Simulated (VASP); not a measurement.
Wanted: the native input for a VASP 6.6.1 run.

```yaml
Task: single point
Functional: PBE
Potentials_or_basis: VASP PAW PBE potentials, release 64 (Be, I)
Cutoff: 520 eV
k_mesh: 8 × 8 × 8
Occupations: fermi-dirac, width 0.02 eV
Spin: no spin polarisation
Dipole_correction: no
Further_INCAR_settings: ALGO = Fast; EDIFF = 1e-06; NBANDS = 15
```

The structure of BeI2 lies in POSCAR:

```
BeI2
1.0
    1.9169603798      1.1067575913      6.8357944330
   -1.9169603798      1.1067575913      6.8357944330
    0.0000000000     -2.2135151826      6.8357944330
Be I
1 2
Direct
    0.0000000000      0.0000000000      0.0000000000
    0.2592488883      0.2592488883      0.2592488883
    0.7407511117      0.7407511117      0.7407511117
```

The cell was built by a generator and needn't be a form met in nature.

The cell isn't the ideal one: uniaxial_z strain +2.4%.

These files were run (other wordings do the same):

INCAR

```
PREC = Accurate
ENCUT = 520
EDIFF = 1E-6
ISMEAR = -1
SIGMA = 0.02
LREAL = F
LASPH = T
NELM = 100
ALGO = Fast
ISIF = 2
LWAVE = F
LCHARG = F
GGA = PE
NBANDS = 15
```

KPOINTS

```
regular mesh
0
Gamma
  8 8 8
```

Potentials or basis: VASP PAW PBE potentials, release 64 (Be, I).

Run with:

```sh
$ cat potpaw_PBE.64/Be/POTCAR potpaw_PBE.64/I/POTCAR > POTCAR
$ mpirun -np 1 vasp_std > vasp.out
```

Results of the run:

| Item | Value |
| --- | --- |
| Pressure | 0.5 GPa |
| Largest force | 0.094 eV/Å |
| Band gap on the k mesh | 2.18 eV, indirect (least direct gap 2.64 eV) |

Caveat: spin-orbit coupling is left out, which moves the levels of the heavy elements.

Wall time 3.3 min on 1 thread of Intel(R) Xeon(R) Platinum 8488C (Sapphire Rapids), with other jobs on the host, peak memory 0.43 GiB.
